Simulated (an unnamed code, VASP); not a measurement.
# Cross-check of TePtS between VASP and the unnamed code, part 2 of 3

One calculation is typed for both programs; each brings its own data sets. How far apart do they land? The cell is taken from a series of runs on this material, whose earlier steps may have relaxed, scaled, displaced or heated it; both programs get it as it stands.

VASP 6.6.1 and the unnamed code.

So far: The structure; the unnamed code: zone-centre phonons, PBE, pair 1.

**3. VASP: zone-centre phonons, PBE, pair 1**

Level of this step: PBE; plane waves and PAW (Pt, S, Te) (VASP).

The same cell, functional and mesh now go to VASP, with its own data sets.

Lines of VASP's logs that name or quote its potential files are left out.

Input file INCAR:

```
SYSTEM = TePtS
PREC = Accurate
ENCUT = 500
EDIFF = 1E-08
NELM = 120
ISMEAR = 0
SIGMA = 0.01
LREAL = .FALSE.
ALGO = Normal
GGA = PE
NBANDS = 17
LASPH = .TRUE.
LORBIT = 11
LWAVE = .FALSE.
LCHARG = .FALSE.
ISIF = 2
IBRION = 8
GGA_COMPAT = .FALSE.
EFERMI = MIDGAP
NELMDL = -8
KPAR = 2
```

Input file POSCAR:

```
TePtS
1.0
    3.8106982977      0.0000000000      0.0000000000
   -1.9053491489      3.3331631473      0.0000000000
    0.0000000000      0.0000000000     30.0000000000
Pt S Te
1 1 1
Direct
    0.9997268539      0.9994537078      0.3349163905
    0.3325467167      0.6650934333      0.3742279862
    0.6677264294      0.3354528589      0.2875222900
```

Input file KPOINTS:

```
Automatic mesh
0
Gamma
9 9 1
0 0 0
```

The projector-augmented-wave data sets are Pt, S and Te (PBE family, release 64).

Launch:

```sh
> mpirun -np 2 vasp_std
```

Numbers of over 12 decimals in the logs are rounded to 6 here.

Log:

```text
[banner, memory and clock lines left out]
running    2 mpi-ranks, on    1 nodes
 distrk:  each k-point on    1 cores,    2 groups
 distr:  one band on    1 cores,    1 groups

 POSCAR found type information on POSCAR PtS Te
 POSCAR found :  3 types and       3 ions
 LDA part: xc-table for (Slater+PW92), standard interpolation
 POSCAR, INCAR and KPOINTS ok, starting setup
 FFT: planning ... GRIDC
 FFT: planning ... GRID_SOFT
 FFT: planning ... GRID
 WAVECAR not read
 entering main loop
       N       E                     dE             d eps       ncg     rms          rms(c)
DAV:   1     0.165959104007E+03    0.16596E+03   -0.64788E+03   850   0.863E+02
DAV:   2     0.541802812737E+01   -0.16054E+03   -0.15227E+03  1419   0.151E+02
DAV:   3    -0.148305085184E+02   -0.20249E+02   -0.19930E+02  1095   0.671E+01
DAV:   4    -0.152390516702E+02   -0.40854E+00   -0.40743E+00  1095   0.114E+01
DAV:   5    -0.152492334106E+02   -0.10182E-01   -0.10180E-01  1296   0.181E+00
DAV:   6    -0.152494524573E+02   -0.21905E-03   -0.21904E-03  1208   0.212E-01
DAV:   7    -0.152494572859E+02   -0.48286E-05   -0.48285E-05  1298   0.253E-02
DAV:   8    -0.152494573282E+02   -0.42346E-07   -0.42303E-07  1223   0.262E-03    0.132E+01
DAV:   9    -0.143875766674E+02    0.86188E+00   -0.54592E+00  1170   0.213E+01    0.876E+00
DAV:  10    -0.142612205369E+02    0.12636E+00   -0.17074E+00  1048   0.114E+01    0.349E+00
DAV:  11    -0.142019324105E+02    0.59288E-01   -0.17626E-01  1184   0.366E+00    0.767E-01
DAV:  12    -0.141988467852E+02    0.30856E-02   -0.32800E-02  1215   0.140E+00    0.379E-01
DAV:  13    -0.141989800398E+02   -0.13325E-03   -0.26409E-03  1178   0.405E-01    0.166E-01
DAV:  14    -0.141991534607E+02   -0.17342E-03   -0.80350E-04  1166   0.231E-01    0.678E-02
[...]
DAV:  25    -0.141994939226E+02   -0.13369E-05   -0.27891E-08   965   0.433E-04    0.441E-04
DAV:  26    -0.141994947567E+02   -0.83406E-06   -0.97970E-09   892   0.478E-04    0.281E-04
DAV:  27    -0.141994949888E+02   -0.23211E-06   -0.80187E-10   943   0.127E-04    0.187E-04
DAV:  28    -0.141994952148E+02   -0.22607E-06   -0.15916E-09   860   0.132E-04    0.157E-04
DAV:  29    -0.141994952636E+02   -0.48787E-07   -0.78978E-12   941   0.681E-05    0.913E-05
DAV:  30    -0.141994952935E+02   -0.29898E-07    0.68756E-11   756   0.629E-05    0.251E-05
DAV:  31    -0.141994953143E+02   -0.20758E-07    0.15518E-10   803   0.368E-05    0.355E-05
DAV:  32    -0.141994953196E+02   -0.52858E-08    0.26516E-10   879   0.175E-05
   1 F= -.14199495E+02 E0= -.14199495E+02  d E =0.000000E+00
 Linear response reoptimize wavefunctions to high precision
DAV:   1    -0.141994953237E+02   -0.40809E-08    0.26577E-10   839   0.142E-05
DAV:   2    -0.141994953237E+02   -0.41837E-10    0.27041E-10  1031   0.339E-06
 Linear response DOF=           9
 Linear response progress:
  Degree of freedom:   1/  9
       N       E                     dE             d eps       ncg     rms          rms(c)
RMM:   1    -0.254002419312E+00   -0.25400E+00   -0.25346E-01  2575   0.335E+00
RMM:   2    -0.248081255602E+00    0.59212E-02   -0.73338E-03  2131   0.523E-01    0.212E-01
RMM:   3    -0.247984170241E+00    0.97085E-04   -0.41371E-04  2137   0.129E-01    0.130E-01
RMM:   4    -0.248585618786E+00   -0.60145E-03   -0.70906E-04  2235   0.151E-01    0.225E-02
RMM:   5    -0.248532362370E+00    0.53256E-04   -0.45018E-05  2238   0.420E-02    0.101E-02
RMM:   6    -0.248529185237E+00    0.31771E-05   -0.99335E-06  2335   0.174E-02    0.231E-03
RMM:   7    -0.248518083159E+00    0.11102E-04   -0.15662E-06  2429   0.732E-03    0.147E-03
RMM:   8    -0.248508090113E+00    0.99930E-05   -0.56587E-08  2370   0.228E-03    0.293E-04
RMM:   9    -0.248505734380E+00    0.23557E-05    0.15921E-07  2500   0.810E-04    0.230E-04
RMM:  10    -0.248506741896E+00   -0.10075E-05    0.93765E-08  2462   0.544E-04    0.403E-05
RMM:  11    -0.248506913822E+00   -0.17193E-06    0.82599E-08  2494   0.138E-04    0.171E-05
[...]
RMM:   1    -0.101000747139E+00   -0.10100E+00    0.25128E-02  3359   0.200E+00
RMM:   2    -0.992989728097E-01    0.17018E-02   -0.27876E-03  2301   0.315E-01    0.139E-01
RMM:   3    -0.993635245592E-01   -0.64552E-04   -0.12177E-04  2263   0.694E-02    0.743E-02
RMM:   4    -0.995126008501E-01   -0.14908E-03   -0.40338E-05  2326   0.373E-02    0.116E-02
RMM:   5    -0.995115393072E-01    0.10615E-05   -0.19257E-06  2440   0.871E-03    0.459E-03
RMM:   6    -0.994947457770E-01    0.16794E-04   -0.49138E-07  2445   0.345E-03    0.118E-03
RMM:   7    -0.995000206818E-01   -0.52749E-05   -0.19152E-08  2463   0.109E-03    0.458E-04
RMM:   8    -0.995010105056E-01   -0.98982E-06    0.68873E-08  2522   0.390E-04    0.182E-04
RMM:   9    -0.995009599292E-01    0.50576E-07    0.95221E-08  2528   0.132E-04    0.587E-05
RMM:  10    -0.995008769236E-01    0.83006E-07    0.14486E-09  2497   0.945E-05    0.101E-05
RMM:  11    -0.995009189636E-01   -0.42040E-07   -0.11068E-08  2645   0.318E-05    0.725E-06
RMM:  12    -0.995009390239E-01   -0.20060E-07    0.16862E-08  2519   0.249E-05    0.389E-06
RMM:  13    -0.995009468212E-01   -0.77973E-08    0.10423E-08  2541   0.224E-05    0.130E-06
 first order change of Fermi-energy  -0.50987E-03
 force on displaced ion       2 direction 1 :  -5.790  -0.001  -0.001
 Linear response progress:
[...]
RMM:   5    -0.134297588679E+00   -0.26586E-04   -0.24856E-05  1503   0.287E-02    0.112E-02
RMM:   6    -0.134306415180E+00   -0.88265E-05   -0.17072E-06  1465   0.726E-03    0.428E-03
RMM:   7    -0.134312491643E+00   -0.60765E-05   -0.35190E-07  1516   0.315E-03    0.110E-03
RMM:   8    -0.134309492139E+00    0.29995E-05   -0.45063E-08  1512   0.115E-03    0.510E-04
RMM:   9    -0.134310445720E+00   -0.95358E-06    0.97066E-09  1538   0.428E-04    0.163E-04
RMM:  10    -0.134311490510E+00   -0.10448E-05    0.90403E-08  1534   0.172E-04    0.105E-04
RMM:  11    -0.134312691205E+00   -0.12007E-05    0.21767E-07  1524   0.168E-04    0.493E-05
RMM:  12    -0.134313198536E+00   -0.50733E-06    0.88863E-08  1569   0.181E-04    0.310E-05
RMM:  13    -0.134313945719E+00   -0.74718E-06   -0.63325E-07  1581   0.153E-04    0.194E-05
RMM:  14    -0.134314186070E+00   -0.24035E-06   -0.25941E-08  1622   0.860E-05    0.946E-06
RMM:  15    -0.134314212652E+00   -0.26582E-07   -0.13473E-07  1596   0.436E-05    0.609E-06
RMM:  16    -0.134314199547E+00    0.13105E-07   -0.47675E-08  1644   0.519E-05    0.336E-06
RMM:  17    -0.134314209680E+00   -0.10133E-07   -0.59432E-08  1586   0.338E-05    0.179E-06
RMM:  18    -0.134314209424E+00    0.25656E-09   -0.41297E-08  1555   0.303E-05    0.105E-06
 first order change of Fermi-energy  -0.61751E+00
 force on displaced ion       2 direction 3 :  -0.000   0.031  -8.350
 Linear response progress:
  Degree of freedom:   7/  9
       N       E                     dE             d eps       ncg     rms          rms(c)
RMM:   1    -0.405422901195E-01   -0.40542E-01    0.29652E-02  3451   0.104E+00
RMM:   2    -0.403041060294E-01    0.23818E-03   -0.18107E-03  2328   0.217E-01    0.894E-02
RMM:   3    -0.402508243669E-01    0.53282E-04   -0.84836E-05  2285   0.545E-02    0.572E-02
RMM:   4    -0.402046030984E-01    0.46221E-04   -0.27058E-05  2357   0.328E-02    0.702E-03
RMM:   5    -0.401961296360E-01    0.84735E-05   -0.11892E-06  2470   0.681E-03    0.389E-03
RMM:   6    -0.401889457811E-01    0.71839E-05   -0.30594E-07  2427   0.302E-03    0.105E-03
RMM:   7    -0.401885210942E-01    0.42469E-06    0.91868E-10  2498   0.761E-04    0.568E-04
RMM:   8    -0.401884188416E-01    0.10225E-06    0.69007E-08  2504   0.322E-04    0.248E-04
RMM:   9    -0.401883586335E-01    0.60208E-07    0.69272E-08  2512   0.125E-04    0.948E-05
RMM:  10    -0.401883439790E-01    0.14655E-07    0.17517E-08  2499   0.702E-05    0.168E-05
RMM:  11    -0.401883587334E-01   -0.14754E-07   -0.17541E-10  2582   0.248E-05    0.439E-06
RMM:  12    -0.401883741490E-01   -0.15416E-07   -0.18349E-10  2518   0.143E-05    0.184E-06
RMM:  13    -0.401883775319E-01   -0.33829E-08   -0.47433E-10  2512   0.942E-06    0.769E-07
 first order change of Fermi-energy  -0.62829E-03
 force on displaced ion       3 direction 1 :  -8.407  -0.001   0.001
 Linear response progress:
  Degree of freedom:   8/  9
       N       E                     dE             d eps       ncg     rms          rms(c)
RMM:   1    -0.408154695099E-01   -0.40815E-01    0.29620E-02  2110   0.104E+00
RMM:   2    -0.404978071004E-01    0.31766E-03   -0.18187E-03  1438   0.217E-01    0.903E-02
RMM:   3    -0.404460812246E-01    0.51726E-04   -0.87383E-05  1391   0.552E-02    0.579E-02
RMM:   4    -0.404016399452E-01    0.44441E-04   -0.27253E-05  1436   0.330E-02    0.741E-03
RMM:   5    -0.403930329781E-01    0.86070E-05   -0.96164E-07  1516   0.710E-03    0.405E-03
RMM:   6    -0.403876005483E-01    0.54324E-05   -0.36614E-07  1510   0.278E-03    0.191E-03
RMM:   7    -0.403852955262E-01    0.23050E-05    0.39114E-08  1510   0.125E-03    0.792E-04
RMM:   8    -0.403853080272E-01   -0.12501E-07   -0.11560E-08  1529   0.571E-04    0.294E-04
RMM:   9    -0.403852013373E-01    0.10669E-06    0.60484E-09  1549   0.185E-04    0.866E-05
RMM:  10    -0.403851682744E-01    0.33063E-07   -0.35720E-09  1544   0.806E-05    0.187E-05
RMM:  11    -0.403851846508E-01   -0.16376E-07   -0.35407E-08  1565   0.297E-05    0.601E-06
RMM:  12    -0.403851954042E-01   -0.10753E-07   -0.96501E-09  1566   0.142E-05    0.377E-06
RMM:  13    -0.403852054912E-01   -0.10087E-07   -0.40438E-09  1540   0.127E-05    0.140E-06
RMM:  14    -0.403852069454E-01   -0.14542E-08   -0.74080E-09  1474   0.886E-06    0.656E-07
 first order change of Fermi-energy   0.94638E-01
 force on displaced ion       3 direction 2 :   0.000  -8.365   0.039
 Linear response progress:
  Degree of freedom:   9/  9
       N       E                     dE             d eps       ncg     rms          rms(c)
RMM:   1    -0.781949426334E-01   -0.78195E-01    0.26320E-02  1992   0.103E+00
RMM:   2    -0.773468709417E-01    0.84807E-03   -0.13951E-03  1400   0.211E-01    0.140E-01
RMM:   3    -0.771493908730E-01    0.19748E-03   -0.14319E-04  1443   0.631E-02    0.961E-02
RMM:   4    -0.770367829767E-01    0.11261E-03   -0.12422E-04  1550   0.538E-02    0.293E-02
RMM:   5    -0.770245183923E-01    0.12265E-04   -0.33135E-05  1522   0.260E-02    0.135E-02
RMM:   6    -0.770420531189E-01   -0.17535E-04   -0.40376E-06  1527   0.989E-03    0.615E-03
RMM:   7    -0.770476700218E-01   -0.56169E-05   -0.27083E-07  1533   0.280E-03    0.183E-03
RMM:   8    -0.770487029198E-01   -0.10329E-05   -0.14100E-07  1537   0.172E-03    0.134E-03
RMM:   9    -0.770511033659E-01   -0.24004E-05   -0.47700E-08  1544   0.827E-04    0.710E-04
RMM:  10    -0.770524082792E-01   -0.13049E-05   -0.33426E-08  1544   0.298E-04    0.579E-04
RMM:  11    -0.770574399601E-01   -0.50317E-05   -0.33509E-07  1583   0.835E-04    0.234E-04
RMM:  12    -0.770584082320E-01   -0.96827E-06   -0.42073E-07  1606   0.257E-04    0.168E-04
RMM:  13    -0.770599655571E-01   -0.15573E-05   -0.94067E-08  1642   0.386E-04    0.833E-05
RMM:  14    -0.770599833572E-01   -0.17800E-07   -0.97894E-07  1640   0.121E-04    0.392E-05
RMM:  15    -0.770600422358E-01   -0.58879E-07   -0.48661E-07  1682   0.128E-04    0.146E-05
RMM:  16    -0.770600579954E-01   -0.15760E-07   -0.33962E-07  1687   0.865E-05    0.279E-05
RMM:  17    -0.770601113156E-01   -0.53320E-07    0.15417E-08  1685   0.670E-05    0.586E-06
RMM:  18    -0.770601259793E-01   -0.14664E-07   -0.56693E-08  1600   0.327E-05    0.276E-06
RMM:  19    -0.770601483122E-01   -0.22333E-07   -0.89469E-09  1678   0.421E-05    0.476E-06
RMM:  20    -0.770601569080E-01   -0.85958E-08   -0.10408E-08  1532   0.240E-05    0.290E-06
 first order change of Fermi-energy   0.50384E+00
 force on displaced ion       3 direction 3 :  -0.000   0.037  -9.518
 Linear response finished
```

Hardware: 2 MPI ranks of AMD EPYC 9R45 (Zen 5), shared host.

From OUTCAR (step 3):

```text
ion  position               nearest neighbor table
   1  1.000  0.999  0.335-   2 2.50   2 2.50   2 2.51   3 2.63   3 2.63   3 2.63
   2  0.333  0.665  0.374-   1 2.50   1 2.50   1 2.51
   3  0.668  0.335  0.288-   1 2.63   1 2.63   1 2.63

  LATTYP: Found a base centered orthorhombic cell.
 ALAT       =     3.8106982977
 B/A-ratio  =     1.7493713157
 C/A-ratio  =     7.8725728610

 Subroutine GETGRP returns: Found  2 space group operations
 (whereof  2 operations were pure point group operations)

The static configuration has the point symmetry C_1h.

 Found     25 irreducible k-points:

   k-points           NKPTS =     25   k-points in BZ     NKDIM =     25   number of bands    NBANDS=     17

   dimension x,y,z NGX =    28 NGY =   28 NGZ =  224
   dimension x,y,z NGXF=    56 NGYF=   56 NGZF=  448

   ENCUT  =  500.0 eV  36.75 Ry    6.06 a.u.   6.95  7.00 54.70*2*pi/ulx,y,z

   NELECT =      22.0000    total number of electrons

 k-points in reciprocal lattice and weights: Automatic mesh
   0.00000000  0.00000000  0.00000000       0.012
   0.11111111  0.00000000  0.00000000       0.049
   0.22222222  0.00000000  0.00000000       0.049
   0.33333333  0.00000000  0.00000000       0.049
   0.44444444  0.00000000  0.00000000       0.049
   0.00000000  0.11111111  0.00000000       0.025
   0.11111111  0.11111111  0.00000000       0.049
   0.22222222  0.11111111  0.00000000       0.049
   0.33333333  0.11111111  0.00000000       0.049
[...]
0.00000000  0.44444444  0.00000000       0.025
   0.11111111  0.44444444  0.00000000       0.025

 average (electrostatic) potential at core
       1 -77.6386       2 -94.6636       3 -97.8954

  Total       -0.2580406     -0.6327010     -0.0981122      0.0000000      0.0008984     -0.0000000
  in kB       -1.0849661     -2.6602761     -0.4125257      0.0000000      0.0037774     -0.0000000
  external PRESSURE =      -1.3859227 kB  Pullay stress =       0.0000000 kB

  energy-cutoff  :      500.00
  volume of cell :      381.05
      direct lattice vectors                 reciprocal lattice vectors
     3.810698298  0.000000000  0.000000000     0.262419095  0.150007659  0.000000000
    -1.905349149  3.333163147  0.000000000     0.000000000  0.300015318  0.000000000
     0.000000000  0.000000000 30.000000000     0.000000000  0.000000000  0.033333333

 POSITION                                       TOTAL-FORCE (eV/Angst)
 -----------------------------------------------------------------------------------
      1.90535      3.33134     10.04749        -0.000000      0.000043      0.000743
      0.00000      2.21686     11.22684        -0.000000      0.000350     -0.028590
      1.90535      1.11812      8.62567         0.000000     -0.000393      0.027847
 -----------------------------------------------------------------------------------
    total drift:                               -0.000000      0.000157     -0.000183

 Eigenvectors and eigenvalues of the dynamical matrix
 ----------------------------------------------------

   1 f  =    8.477402 THz    53.265089 2PiTHz  282.775698 cm-1    35.059702 meV
             X         Y         Z           dx          dy          dz
      1.905349  3.331342 10.047492     0.000000   -0.004842    0.359907
      0.000000  2.216865 11.226840    -0.000000    0.011324   -0.932633
      1.905349  1.118119  8.625669    -0.000000    0.000342    0.022589

   2 f  =    7.151364 THz    44.933343 2PiTHz  238.543815 cm-1    29.575650 meV
             X         Y         Z           dx          dy          dz
      1.905349  3.331342 10.047492     0.420986   -0.000000   -0.000000
      0.000000  2.216865 11.226840    -0.904590    0.000000    0.000000
      1.905349  1.118119  8.625669    -0.066996    0.000000   -0.000000

   3 f  =    7.012903 THz    44.063372 2PiTHz  233.925278 cm-1    29.003025 meV
             X         Y         Z           dx          dy          dz
      1.905349  3.331342 10.047492    -0.000000   -0.424709   -0.002406
      0.000000  2.216865 11.226840     0.000000    0.902347    0.012184
      1.905349  1.118119  8.625669     0.000000    0.072301   -0.003103

   4 f  =    5.333002 THz    33.508240 2PiTHz  177.889801 cm-1    22.055514 meV
             X         Y         Z           dx          dy          dz
      1.905349  3.331342 10.047492    -0.000000    0.013798   -0.565990
      0.000000  2.216865 11.226840    -0.000000    0.012283   -0.198985
      1.905349  1.118119  8.625669     0.000000   -0.023238    0.799487

   5 f  =    4.996905 THz    31.396482 2PiTHz  166.678820 cm-1    20.665531 meV
             X         Y         Z           dx          dy          dz
      1.905349  3.331342 10.047492    -0.522489    0.000000    0.000000
      0.000000  2.216865 11.226840    -0.302210    0.000000    0.000000
      1.905349  1.118119  8.625669     0.797292   -0.000000   -0.000000

   6 f  =    4.982238 THz    31.304327 2PiTHz  166.189582 cm-1    20.604873 meV
             X         Y         Z           dx          dy          dz
      1.905349  3.331342 10.047492    -0.000000   -0.519360   -0.016448
      0.000000  2.216865 11.226840    -0.000000   -0.308144   -0.006529
      1.905349  1.118119  8.625669     0.000000    0.796520    0.023580

   7 f/i=    0.000486 THz     0.003053 2PiTHz    0.016209 cm-1     0.002010 meV
             X         Y         Z           dx          dy          dz
      1.905349  3.331342 10.047492     0.000000    0.026635    0.741037
      0.000000  2.216865 11.226840     0.000000    0.010788    0.300488
      1.905349  1.118119  8.625669     0.000000    0.021561    0.599401

   8 f/i=    0.000784 THz     0.004928 2PiTHz    0.026160 cm-1     0.003243 meV
             X         Y         Z           dx          dy          dz
      1.905349  3.331342 10.047492     0.741469   -0.000000   -0.000000
      0.000000  2.216865 11.226840     0.300644   -0.000000   -0.000000
      1.905349  1.118119  8.625669     0.599864   -0.000000   -0.000000

   9 f/i=    0.002101 THz     0.013199 2PiTHz    0.070074 cm-1     0.008688 meV
             X         Y         Z           dx          dy          dz
      1.905349  3.331342 10.047492    -0.000000   -0.740921    0.026655
      0.000000  2.216865 11.226840    -0.000000   -0.300701    0.010784
      1.905349  1.118119  8.625669    -0.000000   -0.599437    0.021538

 ELASTIC MODULI CONTR FROM IONIC RELAXATION (kBar)
 Direction    XX          YY          ZZ          XY          YZ          ZX
 --------------------------------------------------------------------------------
 XX        -141.5101    -77.9058   -128.3856      0.0000     60.5628     -0.0000
 YY         -77.9058   -137.0014   -127.3575      0.0000    -55.5632      0.0000
 ZZ        -128.3856   -127.3575   -152.7046      0.0000      0.5990     -0.0000
 XY           0.0000      0.0000      0.0000    -34.9022      0.0000     58.4084
 YZ          60.5628    -55.5632      0.5990      0.0000   -119.5184      0.0000
 ZX          -0.0000      0.0000     -0.0000     58.4084      0.0000   -103.3189
 --------------------------------------------------------------------------------
```

**4. Comparison**

Known differences besides the potentials themselves: fixed occupations in the unnamed code, narrow Gaussian smearing in VASP; the unnamed code cuts the interaction across the vacuum, VASP repeats the sheet without a dipole correction; the data sets hold 40 valence electrons in the unnamed code (on its PAW soft_1 files) and 22 in VASP; the cutoff is 420 eV in the unnamed code and 500 eV in VASP. Total energies have different zeros and are not compared.

The two programs side by side:

```csv
quantity,unnamed code,VASP,difference
optical mode 1 (cm⁻¹),166.7,166.2,+0.28 %
optical mode 2 (cm⁻¹),167.1,166.7,+0.26 %
optical mode 3 (cm⁻¹),177.8,177.9,-0.07 %
optical mode 4 (cm⁻¹),234.9,233.9,+0.43 %
optical mode 5 (cm⁻¹),239.4,238.5,+0.38 %
optical mode 6 (cm⁻¹),283.1,282.8,+0.11 %
```

Modes are paired by rising frequency, not by their patterns, so a pair may set unlike modes beside each other; they are those without the splitting of longitudinal modes. Where the cell holds vacuum, a pressure given here is an average over it and none of the material.

(Continued in part 3 of 3.)

[Lines on the potential files, build, host, timing and source positions are cut from VASP's logs without a mark.]

[Logs are printed without paths, hosts, clocks, repeated set-up lines and the standing remarks that a program may print on its own settings, such as how far it seeks lower states.]

[Hosts, paths, dates, database ids (printed as entryN), source tags and the programs' standing remarks are cut or masked in the printed files.]

[VASP runs that did not converge can be left out without a line of their own.]
